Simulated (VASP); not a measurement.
```
Al12W
1.0
   -3.76817     3.76817     3.76817
    3.76817    -3.76817     3.76817
    3.76817     3.76817    -3.76817
Al W
12 1
Cartesian
 -1.43624   2.37400   3.76817
  5.20441   1.39418   0.00000
  1.43624   2.37400   3.76817
  2.33194   1.39418   0.00000
  3.76817  -1.43624   2.37400
  3.76817   1.43624   2.37400
  0.00000   2.33194   1.39418
  0.00000   5.20441   1.39418
  2.37400   3.76817  -1.43624
  1.39418   0.00000   2.33194
  1.39418   0.00000   5.20441
  2.37400   3.76817   1.43624
  0.00000   0.00000   0.00000
```

Calculation: PBEsol GGA, VASP's PBE PAW potentials (set 64) (plane waves; VASP). Run with LREAL = Auto, 400 eV cut-off, 7×7×7 Γ-centred mesh, tetrahedra with Blöchl corrections, potentials Al W_sv.

The cores are frozen, which limits the accuracy of field gradients.

Problem. Give the principal components of the electric field gradient (V/Å²), ordered |Vzz| ≥ |Vxx| ≥ |Vyy|, and the asymmetry η = (Vyy − Vxx)/Vzz at each nucleus.

Solution. 
```
atom   Vxx  Vyy    Vzz     η
----  ----  ---  -----  ----
Al1   15.0  5.9  -20.9  0.43
Al2   15.0  5.9  -20.9  0.43
Al3   15.0  5.9  -20.9  0.43
Al4   15.0  5.9  -20.9  0.43
Al5   15.0  5.9  -20.9  0.43
Al6   15.0  5.9  -20.9  0.43
Al7   15.0  5.9  -20.9  0.43
Al8   15.0  5.9  -20.9  0.43
Al9   15.0  5.9  -20.9  0.43
Al10  15.0  5.9  -20.9  0.43
Al11  15.0  5.9  -20.9  0.43
Al12  15.0  5.9  -20.9  0.43
W13    0.0  0.0    0.0     -
```

The compound is Al12W in the sg204 structure. It was relaxed first.
